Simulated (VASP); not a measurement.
Computed with PBE GGA, VASP's PBE PAW potentials (set 64) (plane waves; VASP).

The input files of a VASP run:

INCAR:
```
SYSTEM = Zn36HO35
PREC = Normal; ENCUT = 400; LREAL = Auto
LASPH = T; ISYM = 0; NELECT = 642.0
EDIFF = 1E-5; NELM = 100; NELMIN = 4
ALGO = Fast; LMAXMIX = 4
ISMEAR = 0; SIGMA = 0.05
GGA = PE
IBRION = 2; NSW = 60; ISIF = 2
EDIFFG = -0.03
LWAVE = T; LCHARG = F
```

### KPOINTS
```
Automatic mesh
0
Gamma
1 1 1
0 0 0
```

File POSCAR:
```
Zn36HO35
1.0
  4.9323206951  -8.5430314022   0.0000000000
  4.9323206951   8.5430314022   0.0000000000
  0.0000000000   0.0000000000  10.5847754187
Zn O H
36 35 1
direct
  0.2222220000   0.1111110000   0.2500000000
  0.1111110000   0.2222220000   0.0000000000
  0.2222220000   0.1111110000   0.7500000000
  0.1111110000   0.2222220000   0.5000000000
  0.2222220000   0.4444440000   0.2500000000
  0.1111110000   0.5555560000   0.0000000000
  0.2222220000   0.4444440000   0.7500000000
  0.1111110000   0.5555560000   0.5000000000
  0.2222220000   0.7777780000   0.2500000000
  0.1111110000   0.8888890000   0.0000000000
  0.2222220000   0.7777780000   0.7500000000
  0.1111110000   0.8888890000   0.5000000000
  0.5555560000   0.1111110000   0.2500000000
  0.4444440000   0.2222220000   0.0000000000
  0.5555560000   0.1111110000   0.7500000000
  0.4399390000   0.2204020000   0.5044640000
  0.5571130000   0.4459570000   0.2461390000
  0.4444440000   0.5555560000   0.0000000000
  0.5555560000   0.4444440000   0.7500000000
  0.4409530000   0.5487960000   0.4999970000
  0.5555560000   0.7777780000   0.2500000000
  0.4444440000   0.8888890000   0.0000000000
  0.5555560000   0.7777780000   0.7500000000
  0.4444440000   0.8888890000   0.5000000000
  0.8888890000   0.1111110000   0.2500000000
  0.7777780000   0.2222220000   0.0000000000
  0.8888890000   0.1111110000   0.7500000000
  0.7777780000   0.2222220000   0.5000000000
  0.8888890000   0.4444440000   0.2500000000
  0.7777780000   0.5555560000   0.0000000000
  0.8888890000   0.4444440000   0.7500000000
  0.7833130000   0.5577550000   0.5017250000
  0.8888890000   0.7777780000   0.2500000000
  0.7777780000   0.8888890000   0.0000000000
  0.8888890000   0.7777780000   0.7500000000
  0.7777780000   0.8888890000   0.5000000000
  0.2222220000   0.1111110000   0.4410000000
  0.1111110000   0.2222220000   0.1910000000
  0.2222220000   0.1111110000   0.9410000000
  0.1111110000   0.2222220000   0.6910000000
  0.2222220000   0.4444440000   0.4410000000
  0.1111110000   0.5555560000   0.1910000000
  0.2222220000   0.4444440000   0.9410000000
  0.1111110000   0.5555560000   0.6910000000
  0.2222220000   0.7777780000   0.4410000000
  0.1111110000   0.8888890000   0.1910000000
  0.2222220000   0.7777780000   0.9410000000
  0.1111110000   0.8888890000   0.6910000000
  0.5555560000   0.1111110000   0.4410000000
  0.4444440000   0.2222220000   0.1910000000
  0.5555560000   0.1111110000   0.9410000000
  0.4444440000   0.2222220000   0.6910000000
  0.4444440000   0.5555560000   0.1910000000
  0.5555560000   0.4444440000   0.9410000000
  0.4444440000   0.5555560000   0.6910000000
  0.5555560000   0.7777780000   0.4410000000
  0.4444440000   0.8888890000   0.1910000000
  0.5555560000   0.7777780000   0.9410000000
  0.4444440000   0.8888890000   0.6910000000
  0.8888890000   0.1111110000   0.4410000000
  0.7777780000   0.2222220000   0.1910000000
  0.8888890000   0.1111110000   0.9410000000
  0.7777780000   0.2222220000   0.6910000000
  0.8888890000   0.4444440000   0.4410000000
  0.7777780000   0.5555560000   0.1910000000
  0.8888890000   0.4444440000   0.9410000000
  0.7777780000   0.5555560000   0.6910000000
  0.8888890000   0.7777780000   0.4410000000
  0.7777780000   0.8888890000   0.1910000000
  0.8888890000   0.7777780000   0.9410000000
  0.7777780000   0.8888890000   0.6910000000
  0.5579820000   0.4449110000   0.4448910000
```

POTCAR, in this order: Zn O H (PBE.64 set). Program: vasp_gam.

Output of the run:

**OSZICAR**
```
...
RMM:   5    -0.317347616674E+03    0.76515E-05   -0.53746E-05   627   0.162E-02
  10 F= -.31734762E+03 E0= -.31734762E+03  d E =-.327686E-02
       N       E                     dE             d eps       ncg     rms          rms(c)
DAV:   1    -0.317347103888E+03    0.52044E-03   -0.10338E+00   808   0.191E+00    0.154E-01
RMM:   2    -0.317348608178E+03   -0.15043E-02   -0.16434E-02   772   0.269E-01    0.994E-02
RMM:   3    -0.317348700743E+03   -0.92565E-04   -0.20768E-03   772   0.972E-02    0.525E-02
RMM:   4    -0.317348693939E+03    0.68038E-05   -0.25467E-04   767   0.372E-02    0.392E-02
RMM:   5    -0.317348684095E+03    0.98438E-05   -0.70623E-05   671   0.189E-02
  11 F= -.31734868E+03 E0= -.31734868E+03  d E =-.106742E-02
       N       E                     dE             d eps       ncg     rms          rms(c)
DAV:   1    -0.317348500304E+03    0.19364E-03   -0.16134E-01   840   0.753E-01    0.640E-02
RMM:   2    -0.317348732735E+03   -0.23243E-03   -0.25568E-03   772   0.106E-01    0.431E-02
RMM:   3    -0.317348748124E+03   -0.15389E-04   -0.32780E-04   758   0.386E-02    0.213E-02
RMM:   4    -0.317348747634E+03    0.48928E-06   -0.42752E-05   569   0.152E-02
  12 F= -.31734875E+03 E0= -.31734875E+03  d E =-.113096E-02
       N       E                     dE             d eps       ncg     rms          rms(c)
DAV:   1    -0.317348480280E+03    0.26784E-03   -0.77252E-01   808   0.165E+00    0.127E-01
RMM:   2    -0.317349486419E+03   -0.10061E-02   -0.10871E-02   772   0.223E-01    0.902E-02
RMM:   3    -0.317349550193E+03   -0.63774E-04   -0.13855E-03   772   0.817E-02    0.462E-02
RMM:   4    -0.317349545262E+03    0.49314E-05   -0.16990E-04   745   0.319E-02    0.373E-02
RMM:   5    -0.317349537855E+03    0.74075E-05   -0.47791E-05   620   0.159E-02
  13 F= -.31734954E+03 E0= -.31734954E+03  d E =-.790220E-03
       N       E                     dE             d eps       ncg     rms          rms(c)
DAV:   1    -0.317349076390E+03    0.46887E-03   -0.43329E-01   808   0.123E+00    0.978E-02
RMM:   2    -0.317349639500E+03   -0.56311E-03   -0.60985E-03   772   0.166E-01    0.711E-02
RMM:   3    -0.317349676706E+03   -0.37206E-04   -0.77971E-04   772   0.609E-02    0.347E-02
RMM:   4    -0.317349674609E+03    0.20969E-05   -0.94104E-05   721   0.234E-02
  14 F= -.31734967E+03 E0= -.31734967E+03  d E =-.926975E-03
       N       E                     dE             d eps       ncg     rms          rms(c)
DAV:   1    -0.317349721411E+03   -0.44706E-04   -0.60439E-01   816   0.142E+00    0.963E-02
RMM:   2    -0.317350321919E+03   -0.60051E-03   -0.65417E-03   772   0.176E-01    0.629E-02
RMM:   3    -0.317350359849E+03   -0.37931E-04   -0.84765E-04   772   0.646E-02    0.344E-02
RMM:   4    -0.317350357878E+03    0.19716E-05   -0.11226E-04   727   0.257E-02    0.262E-02
RMM:   5    -0.317350354235E+03    0.36423E-05   -0.30235E-05   537   0.125E-02
  15 F= -.31735035E+03 E0= -.31735035E+03  d E =-.679626E-03
       N       E                     dE             d eps       ncg     rms          rms(c)
DAV:   1    -0.317349353403E+03    0.10045E-02   -0.11849E+00   800   0.199E+00    0.135E-01
RMM:   2    -0.317350552000E+03   -0.11986E-02   -0.13034E-02   772   0.247E-01    0.856E-02
RMM:   3    -0.317350629735E+03   -0.77734E-04   -0.16734E-03   772   0.904E-02    0.473E-02
RMM:   4    -0.317350626191E+03    0.35442E-05   -0.21457E-04   755   0.356E-02    0.358E-02
RMM:   5    -0.317350618686E+03    0.75043E-05   -0.57385E-05   644   0.170E-02
  16 F= -.31735062E+03 E0= -.31735062E+03  d E =-.944077E-03
       N       E                     dE             d eps       ncg     rms          rms(c)
DAV:   1    -0.317350382803E+03    0.24339E-03   -0.67613E-01   800   0.149E+00    0.108E-01
RMM:   2    -0.317351121030E+03   -0.73823E-03   -0.80204E-03   772   0.192E-01    0.721E-02
RMM:   3    -0.317351168828E+03   -0.47798E-04   -0.10348E-03   772   0.706E-02    0.374E-02
RMM:   4    -0.317351167132E+03    0.16951E-05   -0.13146E-04   730   0.277E-02    0.292E-02
RMM:   5    -0.317351162791E+03    0.43414E-05   -0.35106E-05   557   0.133E-02
  17 F= -.31735116E+03 E0= -.31735116E+03  d E =-.544105E-03
       N       E                     dE             d eps       ncg     rms          rms(c)
DAV:   1    -0.317350657436E+03    0.50970E-03   -0.54928E-01   824   0.135E+00    0.981E-02
RMM:   2    -0.317351254777E+03   -0.59734E-03   -0.65008E-03   772   0.172E-01    0.676E-02
RMM:   3    -0.317351293471E+03   -0.38693E-04   -0.83876E-04   771   0.634E-02    0.342E-02
RMM:   4    -0.317351291983E+03    0.14873E-05   -0.10617E-04   719   0.248E-02    0.276E-02
RMM:   5    -0.317351288327E+03    0.36563E-05   -0.29441E-05   535   0.120E-02
  18 F= -.31735129E+03 E0= -.31735129E+03  d E =-.669641E-03
       N       E                     dE             d eps       ncg     rms          rms(c)
DAV:   1    -0.317351507740E+03   -0.21576E-03   -0.53678E-01   808   0.128E+00    0.842E-02
RMM:   2    -0.317351900688E+03   -0.39295E-03   -0.42786E-03   772   0.146E-01    0.649E-02
RMM:   3    -0.317351928996E+03   -0.28308E-04   -0.56017E-04   770   0.519E-02    0.332E-02
RMM:   4    -0.317351928073E+03    0.92307E-06   -0.80137E-05   705   0.211E-02
  19 F= -.31735193E+03 E0= -.31735193E+03  d E =-.639746E-03
       N       E                     dE             d eps       ncg     rms          rms(c)
DAV:   1    -0.317351052018E+03    0.87698E-03   -0.19529E+00   792   0.245E+00    0.162E-01
RMM:   2    -0.317352464240E+03   -0.14122E-02   -0.15465E-02   772   0.279E-01    0.127E-01
RMM:   3    -0.317352561802E+03   -0.97561E-04   -0.20175E-03   772   0.989E-02    0.659E-02
RMM:   4    -0.317352555601E+03    0.62002E-05   -0.29153E-04   764   0.402E-02    0.463E-02
RMM:   5    -0.317352549309E+03    0.62920E-05   -0.80494E-05   674   0.197E-02
  20 F= -.31735255E+03 E0= -.31735255E+03  d E =-.126098E-02
       N       E                     dE             d eps       ncg     rms          rms(c)
DAV:   1    -0.317352820872E+03   -0.26527E-03   -0.49114E-01   808   0.122E+00    0.808E-02
RMM:   2    -0.317353239276E+03   -0.41840E-03   -0.45881E-03   772   0.148E-01    0.540E-02
RMM:   3    -0.317353269541E+03   -0.30266E-04   -0.61233E-04   767   0.542E-02    0.283E-02
RMM:   4    -0.317353269434E+03    0.10722E-06   -0.84975E-05   699   0.212E-02
  21 F= -.31735327E+03 E0= -.31735327E+03  d E =-.720125E-03
       N       E                     dE             d eps       ncg     rms          rms(c)
DAV:   1    -0.317350413992E+03    0.28555E-02   -0.44277E+00   772   0.365E+00    0.242E-01
RMM:   2    -0.317354103724E+03   -0.36897E-02   -0.40760E-02   772   0.439E-01    0.162E-01
RMM:   3    -0.317354352802E+03   -0.24908E-03   -0.54003E-03   772   0.162E-01    0.858E-02
RMM:   4    -0.317354343368E+03    0.94347E-05   -0.73499E-04   772   0.626E-02    0.645E-02
RMM:   5    -0.317354324753E+03    0.18614E-04   -0.20689E-04   736   0.305E-02    0.130E-02
RMM:   6    -0.317354329255E+03   -0.45015E-05   -0.47526E-05   568   0.120E-02
  22 F= -.31735433E+03 E0= -.31735433E+03  d E =-.177995E-02
       N       E                     dE             d eps       ncg     rms          rms(c)
DAV:   1    -0.317354253365E+03    0.71388E-04   -0.12427E+00   824   0.192E+00    0.126E-01
RMM:   2    -0.317355195081E+03   -0.94172E-03   -0.10297E-02   772   0.221E-01    0.947E-02
RMM:   3    -0.317355263095E+03   -0.68013E-04   -0.13319E-03   772   0.789E-02    0.479E-02
RMM:   4    -0.317355261049E+03    0.20455E-05   -0.18416E-04   740   0.313E-02    0.366E-02
RMM:   5    -0.317355257000E+03    0.40493E-05   -0.50741E-05   611   0.155E-02
  23 F= -.31735526E+03 E0= -.31735526E+03  d E =-.927745E-03
```

### OUTCAR
```
------------------------ aborting loop because EDIFF is reached ----------------------------------------
  FORCE on cell =-STRESS in cart. coord.  units (eV):
  Direction    XX          YY          ZZ          XY          YZ          ZX
  --------------------------------------------------------------------------------------
  Total      -28.9259498    -28.3759722    -31.0219744      0.0041725      0.0095720      0.0042499
  in kB      -51.9545106    -50.9666841    -55.7192246      0.0074944      0.0171925      0.0076333
  external PRESSURE =     -52.8801398 kB  Pullay stress =       0.0000000 kB
  volume of cell :      892.02
      direct lattice vectors                 reciprocal lattice vectors
     4.932320695 -8.543031402  0.000000000     0.101372159 -0.058527234  0.000000000
     4.932320695  8.543031402  0.000000000     0.101372159  0.058527234  0.000000000
     0.000000000  0.000000000 10.584775419     0.000000000  0.000000000  0.094475316
  FREE ENERGIE OF THE ION-ELECTRON SYSTEM (eV)
  ---------------------------------------------------
  free  energy   TOTEN  =      -317.3552570000 eV

  energy  without entropy=     -317.3552570000  energy(sigma->0) =     -317.35525700

 reached required accuracy - stopping structural energy minimisation
```
(Selected blocks of OUTCAR.)

**CONTCAR**
```
Zn36HO35
   1.00000000000000
     4.9323206950999996   -8.5430314022000005    0.0000000000000000
     4.9323206950999996    8.5430314022000005    0.0000000000000000
     0.0000000000000000    0.0000000000000000   10.5847754186999996
  Zn              O               H
    36    35     1
Direct
     0.2199198691910818    0.1099911087112505    0.2502904453572957
     0.1110397470511160    0.2221378170750321    0.9997707604016618
     0.2218753363436148    0.1106056974577754    0.7507307847698760
     0.1102427781121374    0.2218582441068609    0.5018520093440233
     0.2200351584211023    0.4431620880763315    0.2504111011789232
     0.1112275752052823    0.5557641837555631    0.0006940561399036
     0.2216452501894731    0.4442875151476429    0.7509022998958728
     0.1109755269820693    0.5556999959134070    0.5005691951482866
     0.2223188883715090    0.7777276385431980    0.2505531431736216
     0.1110512032078456    0.8886097804144875    0.0004290243587113
     0.2223405175386582    0.7777472316124980    0.7508612185546955
     0.1110353610315704    0.8887287496618328    0.5003916817326175
     0.5569532709757303    0.1100802302655167    0.2502302900291879
     0.4430504026392965    0.2192652509464040    0.0002588817537308
     0.5559091559039446    0.1107825799662311    0.7507109934018898
     0.4429698772436782    0.2185570083262270    0.5026865016004224
     0.5553740167717244    0.4442284187902831    0.2294312157061695
     0.4430826845181982    0.5569999804620235    0.0002696275052389
     0.5552548314206177    0.4443647537309817    0.7558073209515356
     0.4426237576572239    0.5578361218248283    0.5029034975054455
     0.5568188475181007    0.7798093650876898    0.2503657874946926
     0.4442681132032920    0.8886845588143651    0.0004713871344370
     0.5558523499903832    0.7783478287175698    0.7507840049819509
     0.4444961649287217    0.8890082264555786    0.5004333260299962
     0.8891713970379821    0.1110651302800841    0.2491653835265807
     0.7779616383317164    0.2220087143332169    0.9997136160739323
     0.8892869229196367    0.1111676077405444    0.7509605532278922
     0.7788693100311432    0.2212909479847801    0.5019495683992137
     0.8894999678200278    0.4427316188950176    0.2503546471977654
     0.7805135820175495    0.5568014577112763    0.0002861360149942
     0.8890584828071532    0.4439874577761886    0.7507688683024454
     0.7811624889149982    0.5571385724230030    0.5029617181232087
     0.8894681878448036    0.7796566389314514    0.2503928788260131
     0.7778597472726685    0.8889673623146179    0.9998507648691289
     0.8890731627968007    0.7780803846243619    0.7507354037857590
     0.7786594416591515    0.8905810497392117    0.5020521526075747
     0.2252636398623193    0.1137884121111002    0.4406846420050516
     0.1116130246331748    0.2224500507302191    0.1898470537204312
     0.2226212741199830    0.1110547019303517    0.9400545925264615
     0.1116788717020855    0.2224259709604592    0.6902857164489646
     0.2251316772913029    0.4449750196099151    0.4407553932158247
     0.1108538786211905    0.5552911380060199    0.1908897110019782
     0.2226221655946218    0.4447852105394607    0.9402302319975201
     0.1109034102492961    0.5553758166805522    0.6894903162158533
     0.2223541255948874    0.7778731860562165    0.4401027626717825
     0.1108050759867832    0.8886932081231558    0.1907744925372910
     0.2223142846507680    0.7777454072782811    0.9402730000198162
     0.1109552512270759    0.8887482701757546    0.6893699650006373
     0.5558315238472942    0.1137894971774207    0.4404972289247960
     0.4442062436204220    0.2217513046538205    0.1930102478759445
     0.5553314362542687    0.1110232419207630    0.9400082399392752
     0.4459129431647034    0.2247149037655409    0.6891306975208564
     0.4442785136126202    0.5555678444344353    0.1930898184205199
     0.5554166562054859    0.4443409490869497    0.9451192168611583
     0.4455694903567792    0.5544314938237357    0.6892761611628503
     0.5555696724185845    0.7752792601969112    0.4406081666848662
     0.4446158741195710    0.8888315568960629    0.1906740699059315
     0.5553799073026560    0.7774916703370105    0.9400163698260990
     0.4447096376641917    0.8890122160407410    0.6893596093845524
     0.8893585939043984    0.1111589023057084    0.4391609743895585
     0.7776912187331162    0.2220696846416567    0.1897944157833734
     0.8890021575403495    0.1109633796136723    0.9401352862091258
     0.7778309996005418    0.2221092788369612    0.6903428366198228
     0.8860615234458881    0.4444184185940728    0.4407131833684366
     0.7778242678850797    0.5553970440613337    0.1930339037176556
     0.8888430234252386    0.4445890725932672    0.9401182787387794
     0.7750154075900233    0.5539683043802504    0.6893976672780044
     0.8859788123504183    0.7747016356223211    0.4407421477969108
     0.7775676683463402    0.8885102325352906    0.1899021011067459
     0.8886452580656413    0.7772452879633776    0.9400133320541552
     0.7777455493496380    0.8887454161584043    0.6904332559756954
     0.5550739277932683    0.4445206955414737    0.4538806679886639
```

At this cut-off the stress carries a Pulay error, which pulls relaxed volumes low. The cell is charged, with a uniform compensating background. The supercell is sampled at Γ alone, which is coarse: total energies, pressure and levels can be off, energies of defects by several tenths of an eV.

The cell is a supercell with a defect, built from ZnO (wurtzite): H_O, charge +1. The run is not spin-polarised, so no state with unpaired spins was tried.
